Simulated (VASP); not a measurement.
OSZICAR of a VASP run on Au (fcc):

File OSZICAR:
```
       N       E                     dE             d eps       ncg     rms          rms(c)
DAV:   1     0.390024446981E+02    0.39002E+02   -0.55416E+03  4936   0.101E+03
DAV:   2    -0.312261312249E+01   -0.42125E+02   -0.39527E+02  4558   0.187E+02
DAV:   3    -0.347740810338E+01   -0.35479E+00   -0.35432E+00  5161   0.180E+01
DAV:   4    -0.347834496415E+01   -0.93686E-03   -0.93685E-03  4979   0.980E-01
DAV:   5    -0.347835128743E+01   -0.63233E-05   -0.63232E-05  4937   0.769E-02    0.768E+00
DAV:   6    -0.323314291866E+01    0.24521E+00   -0.84881E-01  4496   0.889E+00    0.504E+00
DAV:   7    -0.321797450570E+01    0.15168E-01   -0.63778E-02  4729   0.241E+00    0.258E+00
DAV:   8    -0.321618650993E+01    0.17880E-02   -0.14990E-03  4683   0.399E-01    0.239E-01
DAV:   9    -0.321616759634E+01    0.18914E-04   -0.21780E-05  4816   0.487E-02    0.387E-02
DAV:  10    -0.321617337913E+01   -0.57828E-05   -0.39877E-06  4747   0.246E-02    0.524E-03
DAV:  11    -0.321617325195E+01    0.12718E-06   -0.52178E-08  3636   0.232E-03    0.396E-04
DAV:  12    -0.321617321598E+01    0.35975E-07   -0.48181E-09  2283   0.772E-04
   1 F= -.32161732E+01 E0= -.32162231E+01  d E =0.149763E-03
```

Q: Which electronic solver shows in the log?

A: It is blocked Davidson (ALGO = Normal, or the opening steps of other solvers). The INCAR had ALGO = Normal.

Q: Can the final energy be trusted as converged?

A: The calculation finished and met its thresholds. It stopped with EDIFF = 1E-7, NELM = 100 (PBE GGA, plane waves, VASP's PBE PAW potentials (set 64)).

The crystal is fcc gold, stretched on purpose along one cubic axis (strain 0.015) with the other two held fixed, so the cell is tetragonal and not cubic.
